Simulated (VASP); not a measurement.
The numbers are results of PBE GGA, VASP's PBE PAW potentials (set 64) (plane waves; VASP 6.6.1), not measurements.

VASP input:

File KPOINTS:
```
k-points along high-symmetry lines
15
Line-mode
Reciprocal
  0.000000   0.000000   0.000000 ! GAMMA
  0.500000   0.000000   0.500000 ! X

  0.500000   0.000000   0.500000 ! X
  0.625000   0.250000   0.625000 ! U

  0.375000   0.375000   0.750000 ! K
  0.000000   0.000000   0.000000 ! GAMMA

  0.000000   0.000000   0.000000 ! GAMMA
  0.500000   0.500000   0.500000 ! L

  0.500000   0.500000   0.500000 ! L
  0.500000   0.250000   0.750000 ! W

  0.500000   0.250000   0.750000 ! W
  0.500000   0.000000   0.500000 ! X
```

POSCAR:
```
WS
1.0
  0.0000000000   2.4785426734   2.4785426734
  2.4785426734   0.0000000000   2.4785426734
  2.4785426734   2.4785426734   0.0000000000
W S
1 1
Direct
  0.0000000000   0.0000000000   0.0000000000
  0.5000000000   0.5000000000   0.5000000000
```

### INCAR
```
SYSTEM = WS
PREC = Accurate; ENCUT = 400; LREAL = .False.
LASPH = .True.; ICHARG = 11
EDIFF = 1E-7; NELM = 100; ALGO = Normal
LMAXMIX = 6
ISMEAR = 0; SIGMA = 0.05
GGA = PE
LWAVE = .False.; LCHARG = .False.; LORBIT = 11
```

POTCAR, in this order: W_sv S (PBE.64 set). Program: vasp_std. Read from the step before: CHGCAR.

Output

OSZICAR:
```
       N       E                     dE             d eps       ncg     rms          rms(c)
DAV:   1     0.122589856661E+03    0.12259E+03   -0.93670E+03  2534   0.128E+03
DAV:   2    -0.113946588544E+02   -0.13398E+03   -0.13000E+03  3138   0.338E+02
DAV:   3    -0.152507599558E+02   -0.38561E+01   -0.37889E+01  2886   0.559E+01
DAV:   4    -0.152919246318E+02   -0.41165E-01   -0.41126E-01  2790   0.622E+00
DAV:   5    -0.152924517580E+02   -0.52713E-03   -0.52712E-03  2898   0.739E-01
DAV:   6    -0.152924639239E+02   -0.12166E-04   -0.12164E-04  2886   0.113E-01
DAV:   7    -0.152924642611E+02   -0.33713E-06   -0.33831E-06  2940   0.179E-02
DAV:   8    -0.152924642726E+02   -0.11496E-07   -0.10182E-07  2116   0.317E-03
   1 F= -.15292464E+02 E0= -.15290769E+02  d E =-.339144E-02
```

File OUTCAR:
```
 val. band max:       10.7898738708   @ k =   0.2946   0.2946   0.5893

 cond. band min:      10.8007211667   @ k =   0.5000   0.0714   0.5714



 k-point     1 :       0.0000    0.0000    0.0000
  band No.  band energies     occupation
      1     -63.4548      2.00000
      2     -27.6632      2.00000
      3     -27.6632      2.00000
      4     -27.6632      2.00000
      5      -5.8708      2.00000
      6       7.8655      2.00000
      7       7.8655      2.00000
      8       7.8655      2.00000
      9       8.6525      2.00000
     10       8.6525      2.00000
     11       8.6525      2.00000
     12       9.1905      2.00000
     13       9.1905      2.00000
     14      13.3970      0.00000

 k-point     2 :       0.0357    0.0000    0.0357
  band No.  band energies     occupation
      1     -63.4547      2.00000
      2     -27.6653      2.00000
      3     -27.6639      2.00000
      4     -27.6639      2.00000
      5      -5.8431      2.00000
      6       7.4188      2.00000
      7       7.7067      2.00000
      8       7.7067      2.00000
      9       8.6163      2.00000
     10       8.8567      2.00000
     11       8.8567      2.00000
     12       9.2039      2.00000
     13       9.5987      2.00000
     14      13.5336      0.00000

 k-point     3 :       0.0714    0.0000    0.0714
  band No.  band energies     occupation
      1     -63.4544      2.00000
      2     -27.6715      2.00000
      3     -27.6662      2.00000
      4     -27.6662      2.00000
      5      -5.7617      2.00000
      6       6.6475      2.00000
      7       7.4267      2.00000
      8       7.4267      2.00000
      9       8.5119      2.00000
     10       9.2436      2.00000
     11       9.2707      2.00000
     12       9.2707      2.00000
     13      10.2432      2.00000
     14      13.9531      0.00000

 k-point     4 :       0.1071    0.0000    0.1071
  band No.  band energies     occupation
      1     -63.4539      2.00000
...
```

The density is held fixed in this step, so its total energy and stress have no physical meaning. The crystal is a metal here: the printed "val. band max" and "cond. band min" are only the highest filled and lowest empty levels at the sampled k-points, and their difference is no band gap. Unless said otherwise, spin-orbit coupling is left out, though it shifts the bands of the heavy elements here.

The structure was generated: WS was put into the rock salt type (Fm-3m), which need not be its known phase. It was relaxed first, which changed the volume by -36 %.
